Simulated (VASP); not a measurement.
# Adsorption sites of NO on Au(111), part 4 of 7

Where does NO sit on Au(111), and how strongly does it bind?

VASP 6.6.1, plane waves and PAW; the level of theory is named at each step.

So far. Step 6 (The free molecule): The run ended after 4 ionic steps, 0.012 eV below its first step, once the forces on the free atoms met EDIFFG = -0.03. Step 6 (The free molecule): Energy at zero smearing: -11.97373 eV.

### Step 7. Relaxing the adsorbate, site ontop

This step: RPBE, spin-polarised, with small moments to start from; plane waves and PAW (Au, N, O) (VASP 6.6.1).

System of this step: Au12NO (Au(111)). The cell holds 14 atoms: 12 Au, 1 N and 1 O. Its edges and angles: a = 5.935 Å, b = 5.935 Å, c = 19.846 Å, α = 90.0°, β = 90.0°, γ = 60.0°. It derives from Au. NO over the ontop site of Au(111). Vacuum lies along c.

The adsorbate starts over a high-symmetry site, and it relaxes with the upper layers within that symmetry.

File INCAR:

```
SYSTEM = Au12NO
PREC = Normal
ENCUT = 440
EDIFF = 1E-05
NELM = 120
ISMEAR = 1
SIGMA = 0.15
LREAL = Auto
ALGO = Fast
GGA = RP
NBANDS = 96
ISPIN = 2
MAGMOM = 0 0 0 0 0 0 0 0 0 0 0 0 0.6 0.6
LASPH = .TRUE.
LMAXMIX = 4
LORBIT = 11
LWAVE = .FALSE.
LCHARG = .FALSE.
KPAR = 4
IBRION = 2
NSW = 50
ISIF = 2
EDIFFG = -0.03
POTIM = 0.4
MAXMIX = 40
IDIPOL = 3
LDIPOL = .TRUE.
DIPOL = 0.5 0.5 0.538
```

File POSCAR:

```
Au12NO
1.0
    5.9349673561      0.0000000000      0.0000000000
    2.9674836780      5.1398325010      0.0000000000
    0.0000000000      0.0000000000     19.8458805542
Au N O
12 1 1
Selective dynamics
Direct
    0.1666666700      0.1666666700      0.3779121800  F F F
    0.6666666700      0.1666666700      0.3779121800  F F F
    0.1666666700      0.6666666700      0.3779121800  F F F
    0.6666666700      0.6666666700      0.3779121800  F F F
    0.8333333300      0.3333333300      0.5026935800  T T T
    0.3333333300      0.3333333300      0.5026935800  T T T
    0.8333333300      0.8333333300      0.5026935800  T T T
    0.3333333300      0.8333333300      0.5026935800  T T T
    0.0000000000      0.0000000000      0.6274078800  T T T
    0.5000000000      0.0000000000      0.6274078800  T T T
    0.0000000000      0.5000000000      0.6274078800  T T T
    0.5000000000      0.5000000000      0.6274078800  T T T
    0.0000000000      0.0000000000      0.7231456400  T T T
    0.0000000000      0.0000000000      0.7815960500  T T T
```

File KPOINTS:

```
Automatic mesh
0
Gamma
6 6 1
0 0 0
```

The projector-augmented-wave data sets are Au, N and O (PBE family, release 64).

Run with:

```sh
$ mpirun -np 4 vasp_std
```

Output:

```text
[banner, memory and clock lines left out]
running    4 mpi-ranks, on    1 nodes
[...]
[... a notice as in an earlier step ...]

 LDA part: xc-table for (Slater+PW92), standard interpolation
 POSCAR, INCAR and KPOINTS ok, starting setup
[...]
entering main loop
       N       E                     dE             d eps       ncg     rms          rms(c)
DAV:   1     0.893480331938E+03    0.89348E+03   -0.57951E+04  2696   0.111E+03
DAV:   2     0.125120951339E+02   -0.88097E+03   -0.80339E+03  3096   0.255E+02
DAV:   3    -0.429943237412E+02   -0.55506E+02   -0.52709E+02  3128   0.595E+01
DAV:   4    -0.442203000352E+02   -0.12260E+01   -0.12006E+01  2984   0.893E+00
[...]
RMM:  26    -0.407197760838E+02   -0.11919E-03   -0.21588E-05  1840   0.130E-02    0.797E-03
RMM:  27    -0.407198373267E+02   -0.61243E-04   -0.12751E-05  1758   0.110E-02    0.650E-03
RMM:  28    -0.407198445541E+02   -0.72273E-05   -0.89940E-06  1692   0.913E-03
   1 F= -.40719845E+02 E0= -.40719648E+02  d E =-.407198E+02  mag=    -0.0012
[... from here on, the cycles between the ionic steps are left out ...]
   2 F= -.40852717E+02 E0= -.40845191E+02  d E =-.132873E+00  mag=     0.6586
   5 F= -.41060697E+02 E0= -.41053127E+02  d E =-.197961E+00  mag=    -0.7219
   9 F= -.41107995E+02 E0= -.41100429E+02  d E =-.145067E-01  mag=    -0.8219
  13 F= -.41159516E+02 E0= -.41152938E+02  d E =-.238827E-01  mag=    -0.8746
  17 F= -.41197238E+02 E0= -.41190922E+02  d E =-.295670E-01  mag=    -0.9063
  21 F= -.41217895E+02 E0= -.41210665E+02  d E =-.145816E-01  mag=    -0.9341
  25 F= -.41239075E+02 E0= -.41230878E+02  d E =-.211801E-01  mag=    -0.9196
  29 F= -.41256877E+02 E0= -.41247554E+02  d E =-.178023E-01  mag=    -0.9423
  33 F= -.41294195E+02 E0= -.41282793E+02  d E =-.722423E-02  mag=    -0.9400
  37 F= -.41331211E+02 E0= -.41317608E+02  d E =-.266637E-01  mag=    -0.9539
  41 F= -.41347091E+02 E0= -.41332204E+02  d E =-.116355E-01  mag=    -0.9707
  45 F= -.41375473E+02 E0= -.41359541E+02  d E =-.494618E-02  mag=    -0.9682
  49 F= -.41423839E+02 E0= -.41408418E+02  d E =-.420445E-02  mag=    -0.9559
  50 F= -.41424666E+02 E0= -.41409251E+02  d E =-.503170E-02  mag=    -0.9585
[...]
```

Wall time 38 min (4 MPI ranks of Intel Xeon 6975P-C (Granite Rapids), shared host); peak memory 3 GiB.

OUTCAR, selected parts (step 7):

```text
 dipolmoment           0.000000      0.000000     -0.071403 electrons x Angstroem

 spin component 1
 k-point     1 :       0.0000    0.0000    0.0000
  band No.  band energies     occupation
    ...
     64      -1.3634      1.00000
     65      -1.3254      1.00000
     66      -1.3236      1.00000
     67      -1.3236      1.00000
     68      -1.1435      1.00000
     69       0.5922     -0.00036
     70       0.5922     -0.00036
     71       0.6010     -0.00027
     72       0.9368     -0.00000
     73       1.2710     -0.00000
    ...

 k-point     2 :       0.1667   -0.0000    0.0000
  band No.  band energies     occupation
    ...
     66      -1.4964      1.00000
     67      -1.4750      1.00000
     68      -0.9643      1.00000
     69      -0.8420      1.00000
     70       0.0415      1.01569
     71       0.3100     -0.00461
     72       0.3140     -0.00966
     73       1.2120     -0.00000
     74       1.2670     -0.00000
     75       1.3746     -0.00000
    ...

  Total       -7.2642620     -7.2642620      3.6235287      0.0000000      0.0000000      0.0000000
  in kB      -19.2249142    -19.2249142      9.5896909      0.0000000      0.0000000      0.0000000
  external PRESSURE =      -9.6200458 kB  Pullay stress =       0.0000000 kB

 POSITION                                       TOTAL-FORCE (eV/Angst)
 -----------------------------------------------------------------------------------
      1.48374      0.85664      7.50000        -0.008264     -0.004771     -0.156936
      4.45123      0.85664      7.50000         0.008264     -0.004771     -0.156936
      2.96748      3.42656      7.50000        -0.000000      0.009543     -0.156936
      5.93497      3.42656      7.50000        -0.000000      0.000000     -0.201012
      5.93497      1.73089      9.89194         0.000000     -0.199771     -0.048752
      2.96748      1.71328      9.88471        -0.000000      0.000000      0.028638
      7.40346      4.27439      9.89194         0.173007      0.099886     -0.048752
      4.46648      4.27439      9.89194        -0.173007      0.099886     -0.048752
      0.00000      0.00000     12.27878        -0.000000      0.000000      0.019784
      5.93497      5.12579     12.26817        -0.000000      0.107175      0.219241
      7.40655      2.57694     12.26817         0.092816     -0.053588      0.219241
      4.46339      2.57694     12.26817        -0.092816     -0.053588      0.219241
      0.00000      0.00000     15.42025        -0.000000     -0.000000      0.038885
      0.00000      0.00000     16.59381        -0.000000      0.000000      0.073048
 -----------------------------------------------------------------------------------
    total drift:                               -0.000083     -0.000048     -0.005200

  FREE ENERGIE OF THE ION-ELECTRON SYSTEM (eV)
  ---------------------------------------------------
  free  energy   TOTEN  =       -41.4246659302 eV

  energy  without entropy=      -41.3784211577  energy(sigma->0) =      -41.40925101

 vacuum level on the upper side and lower side of the slab         4.601         5.059

 magnetization (x)
# of ion       s       p       d       tot
------------------------------------------
    1        0.001   0.001   0.001   0.004
    2        0.001   0.001   0.001   0.004
    3        0.001   0.001   0.001   0.004
    4       -0.000   0.001  -0.000   0.001
    5        0.001  -0.000   0.000   0.001
    6       -0.001  -0.000  -0.000  -0.001
    7        0.001  -0.000   0.000   0.001
    8        0.001  -0.000   0.000   0.001
    9        0.000  -0.000  -0.004  -0.003
   10        0.002   0.000  -0.001   0.001
   11        0.002   0.000  -0.001   0.001
   12        0.002   0.000  -0.001   0.001
   13       -0.010  -0.434   0.000  -0.444
   14       -0.003  -0.242   0.000  -0.245
--------------------------------------------------
tot         -0.001  -0.673  -0.004  -0.677

[... 6 parts as in an earlier step ...]

[... 18 further parts left out ...]
[key lines of the parts left out:]
E-fermi :   0.1805
```

CONTCAR:

```
Au12NO
   1.00000000000000
     5.9349673560999996    0.0000000000000000    0.0000000000000000
     2.9674836779999998    5.1398325009999999    0.0000000000000000
     0.0000000000000000    0.0000000000000000   19.8458805542000007
  Au              N               O
    12     1     1
Selective dynamics
Direct
     0.1666666699999979    0.1666666699999979    0.3779121800000027   F   F   F
     0.6666666699999979    0.1666666699999979    0.3779121800000027   F   F   F
     0.1666666699999979    0.6666666699999979    0.3779121800000027   F   F   F
     0.6666666699999979    0.6666666699999979    0.3779121800000027   F   F   F
     0.8316201494408373    0.3367596911183318    0.4984378839120953   T   T   T
     0.3333333300000021    0.3333333300000021    0.4980734039274614   T   T   T
     0.8316201494408373    0.8316201494408373    0.4984378839120953   T   T   T
     0.3367596911183318    0.8316201494408373    0.4984378839120953   T   T   T
     0.0000000000000000    0.0000000000000000    0.6187066755700723   T   T   T
     0.5013662145610548    0.9972675708778908    0.6181722408790048   T   T   T
     0.9972675708778908    0.5013662145610548    0.6181722408790048   T   T   T
     0.5013662145610548    0.5013662145610548    0.6181722408790048   T   T   T
     0.0000000000000000    0.0000000000000000    0.7770002185750403   T   T   T
     0.0000000000000000    0.0000000000000000    0.8361338644995659   T   T   T
```

Relaxation path (22 of 50):

```csv
step,energy less that of the first step (eV),largest force (eV/Å)
1,0.0000,2.3464
3,-0.1429,3.8005
6,-0.3423,1.7405
8,-0.3736,0.9310
10,-0.4130,1.0062
13,-0.4397,0.7871
15,-0.4478,0.9328
17,-0.4774,0.8918
20,-0.4948,0.7594
22,-0.5049,0.6850
24,-0.5090,2.0621
27,-0.5334,0.4525
29,-0.5370,0.5469
31,-0.5552,0.5001
34,-0.5840,0.5433
36,-0.5943,0.5923
38,-0.6056,1.3340
41,-0.6272,0.9018
43,-0.6489,0.3886
45,-0.6556,0.3491
48,-0.6998,0.9576
50,-0.7048,0.2440
```

The atoms that moved most (Å):

```csv
atom,dx,dy,dz,length
O14,0.000,0.000,1.082,1.082
N13,0.000,0.000,1.069,1.069
Au12,0.012,0.007,-0.183,0.184
Au10,0.000,-0.014,-0.183,0.184
Au11,-0.012,0.007,-0.183,0.184
Au9,0.000,0.000,-0.173,0.173
Au6,0.000,0.000,-0.092,0.092
Au8,0.015,-0.009,-0.084,0.086
```

Final coordinates:

```cif
data_structure
_symmetry_space_group_name_H-M 'P 1'
_symmetry_Int_Tables_number 1
_cell_length_a 5.9350
_cell_length_b 5.9350
_cell_length_c 19.8459
_cell_angle_alpha 90.000
_cell_angle_beta 90.000
_cell_angle_gamma 60.000
_cell_volume 605.39
loop_
_atom_site_label
_atom_site_type_symbol
_atom_site_fract_x
_atom_site_fract_y
_atom_site_fract_z
_atom_site_occupancy
Au1 Au 0.16667 0.16667 0.37791 1
Au2 Au 0.66667 0.16667 0.37791 1
Au3 Au 0.16667 0.66667 0.37791 1
Au4 Au 0.66667 0.66667 0.37791 1
Au5 Au 0.83162 0.33676 0.49844 1
Au6 Au 0.33333 0.33333 0.49807 1
Au7 Au 0.83162 0.83162 0.49844 1
Au8 Au 0.33676 0.83162 0.49844 1
Au9 Au 0.00000 0.00000 0.61871 1
Au10 Au 0.50137 0.99727 0.61817 1
Au11 Au 0.99727 0.50137 0.61817 1
Au12 Au 0.50137 0.50137 0.61817 1
N13 N 0.00000 0.00000 0.77700 1
O14 O 0.00000 0.00000 0.83613 1
```

The run used up its steps with a largest force of 0.24 eV/Å at its last finished step, so it is continued.

### Step 8. Going on with the relaxation

The relaxation goes on from its last finished geometry.

INCAR, as its differences from that of step 7:

```diff
@@ -23,3 +23,3 @@
 EDIFFG = -0.03
-POTIM = 0.4
+POTIM = 0.25
 MAXMIX = 40
```

File POSCAR:

```
Au12NO
1.0
    5.9349673561      0.0000000000      0.0000000000
    2.9674836780      5.1398325010      0.0000000000
    0.0000000000      0.0000000000     19.8458805542
Au N O
12 1 1
Selective dynamics
Direct
    0.1666666700      0.1666666700      0.3779121800  F F F
    0.6666666700      0.1666666700      0.3779121800  F F F
    0.1666666700      0.6666666700      0.3779121800  F F F
    0.6666666700      0.6666666700      0.3779121800  F F F
    0.8316201494      0.3367596911      0.4984378839  T T T
    0.3333333300      0.3333333300      0.4980734039  T T T
    0.8316201494      0.8316201494      0.4984378839  T T T
    0.3367596911      0.8316201494      0.4984378839  T T T
    0.0000000000      0.0000000000      0.6187066756  T T T
    0.5013662146      0.9972675709      0.6181722409  T T T
    0.9972675709      0.5013662146      0.6181722409  T T T
    0.5013662146      0.5013662146      0.6181722409  T T T
    0.0000000000      0.0000000000      0.7770002186  T T T
    0.0000000000      0.0000000000      0.8361338645  T T T
```

KPOINTS is that of step 7.

Run with:

```sh
$ mpirun -np 4 vasp_std
```

Output:

```text
[... set-up lines as in an earlier step ...]
 entering main loop
       N       E                     dE             d eps       ncg     rms          rms(c)
DAV:   1     0.887436554734E+03    0.88744E+03   -0.57823E+04  2688   0.111E+03
DAV:   2     0.117495877873E+02   -0.87569E+03   -0.79785E+03  3096   0.253E+02
DAV:   3    -0.437499415820E+02   -0.55500E+02   -0.51984E+02  3120   0.591E+01
DAV:   4    -0.448486769950E+02   -0.10987E+01   -0.10919E+01  2976   0.838E+00
[...]
RMM:  29    -0.414246376235E+02   -0.76295E-04   -0.14734E-05  1573   0.800E-03    0.404E-02
RMM:  30    -0.414246761426E+02   -0.38519E-04   -0.95939E-06  1466   0.621E-03    0.124E-02
RMM:  31    -0.414246840608E+02   -0.79182E-05   -0.17856E-06  1140   0.393E-03
   1 F= -.41424684E+02 E0= -.41409265E+02  d E =-.414247E+02  mag=     0.9611
[... from here on, the cycles between the ionic steps are left out ...]
   2 F= -.41431456E+02 E0= -.41416116E+02  d E =-.677199E-02  mag=     0.9535
   5 F= -.41445748E+02 E0= -.41431171E+02  d E =0.773992E-04  mag=     0.9339
   9 F= -.41463337E+02 E0= -.41449618E+02  d E =-.160995E-01  mag=     0.9315
  13 F= -.41477577E+02 E0= -.41466217E+02  d E =-.137337E-02  mag=     0.9215
  17 F= -.41480491E+02 E0= -.41469395E+02  d E =-.135269E-02  mag=     0.9158
  21 F= -.41491817E+02 E0= -.41481395E+02  d E =-.126787E-01  mag=     0.9136
  25 F= -.41494430E+02 E0= -.41483956E+02  d E =-.166601E-02  mag=     0.9176
  29 F= -.41496682E+02 E0= -.41486282E+02  d E =-.992116E-03  mag=     0.9146
  33 F= -.41501031E+02 E0= -.41490531E+02  d E =-.532792E-03  mag=     0.9166
  37 F= -.41501845E+02 E0= -.41491324E+02  d E =-.267250E-03  mag=     0.9195
  41 F= -.41508693E+02 E0= -.41497797E+02  d E =-.711531E-02  mag=     0.9291
  45 F= -.41511303E+02 E0= -.41500201E+02  d E =-.938894E-03  mag=     0.9337
  49 F= -.41515254E+02 E0= -.41503881E+02  d E =-.488990E-02  mag=     0.9335
  50 F= -.41515393E+02 E0= -.41503989E+02  d E =-.502867E-02  mag=     0.9330
[...]
opt :   0.3514  next Energy=   -41.515408 (dE=-0.504E-02)
```

It took 26 min on 4 MPI ranks; peak memory 2.9 GiB.

From OUTCAR (step 8):

```text
 dipolmoment           0.000000      0.000000     -0.091481 electrons x Angstroem

 spin component 1
 k-point     1 :       0.0000    0.0000    0.0000
  band No.  band energies     occupation
    ...
     66      -1.3185      1.00000
     67      -1.3170      1.00000
     68      -1.2316      1.00000
     69       0.1210      0.56189
     70       0.1213      0.56061
     71       0.6598     -0.00000
     72       0.6688     -0.00000
     73       0.6688     -0.00000
     74       0.8352     -0.00000
     75       1.4088     -0.00000
    ...

 k-point     2 :       0.1667   -0.0000    0.0000
  band No.  band energies     occupation
    ...
     67      -1.4840      1.00000
     68      -0.9606      1.00000
     69      -0.9456      1.00000
     70      -0.0157      1.02349
     71       0.1159      0.59080
     72       0.1782      0.25262
     73       0.3517     -0.02921
     74       0.3611     -0.02644
     75       1.2845     -0.00000
     76       1.3370     -0.00000
    ...

  Total      -12.0061441    -12.0061441      0.2635694      0.0000000      0.0000000      0.0000000
  in kB      -31.7743342    -31.7743342      0.6975380      0.0000000      0.0000000      0.0000000
  external PRESSURE =     -20.9503768 kB  Pullay stress =       0.0000000 kB

 POSITION                                       TOTAL-FORCE (eV/Angst)
 -----------------------------------------------------------------------------------
      1.48374      0.85664      7.50000         0.031139      0.017978      0.028543
      4.45123      0.85664      7.50000        -0.031139      0.017978      0.028543
      2.96748      3.42656      7.50000         0.000000     -0.035956      0.028543
      5.93497      3.42656      7.50000        -0.000000      0.000000      0.005893
      5.93497      1.71372      9.98002         0.000000     -0.004468     -0.028177
      2.96748      1.71328     10.02450        -0.000000      0.000000     -0.187753
      7.41832      4.28297      9.98002         0.003870      0.002234     -0.028177
      4.45161      4.28297      9.98002        -0.003870      0.002234     -0.028177
      2.96748      5.13983     12.46781        -0.000000      0.000000     -0.128059
      2.96748      0.01052     12.46080         0.000000     -0.111061      0.064769
      1.49285      2.56466     12.46080        -0.096182      0.055531      0.064769
      4.44212      2.56466     12.46080         0.096182      0.055531      0.064769
      2.96748      5.13983     15.75018         0.000000     -0.000000     -0.027908
      2.96748      5.13983     16.92245        -0.000000      0.000000      0.142421
 -----------------------------------------------------------------------------------
    total drift:                               -0.000080     -0.000046      0.036577

  FREE ENERGIE OF THE ION-ELECTRON SYSTEM (eV)
  ---------------------------------------------------
  free  energy   TOTEN  =       -41.5153925637 eV

  energy  without entropy=      -41.4811823295  energy(sigma->0) =      -41.50398915

 vacuum level on the upper side and lower side of the slab         4.699         5.273

 magnetization (x)
# of ion       s       p       d       tot
------------------------------------------
    1       -0.001  -0.001  -0.001  -0.003
    2       -0.001  -0.001  -0.001  -0.003
    3       -0.001  -0.001  -0.001  -0.003
    4       -0.001  -0.001  -0.001  -0.003
    5       -0.001   0.000  -0.000  -0.001
    6       -0.001   0.000  -0.001  -0.002
    7       -0.001   0.000  -0.000  -0.001
    8       -0.001   0.000  -0.000  -0.001
    9       -0.000  -0.000   0.001   0.000
   10       -0.002  -0.001   0.001  -0.002
   11       -0.002  -0.001   0.001  -0.002
   12       -0.002  -0.001   0.001  -0.002
   13        0.010   0.435   0.000   0.445
   14        0.003   0.237   0.000   0.240
--------------------------------------------------
tot         -0.001   0.667  -0.003   0.664

[... 7 parts as in an earlier step ...]

[... 17 further parts left out ...]
[key lines of the parts left out:]
E-fermi :   0.1320
```

The relaxation used up its NSW steps before the forces met EDIFFG.

[end of part 4 of 7]

[Lines on the potential files, build, host, timing and source positions are cut from VASP's logs without a mark.]

[Logs are printed without paths, hosts, clocks, repeated set-up lines and the standing remarks that a program may print on its own settings, such as how far it seeks lower states.]

[Hosts, paths, dates, database ids (printed as entryN), source tags and the programs' standing remarks are cut or masked in the printed files.]

[Runs that stopped without an error message from VASP are left out.]

[In band tables of VASP the shares of atoms and orbitals are scaled to a sum of 1 inside the atoms' spheres.]
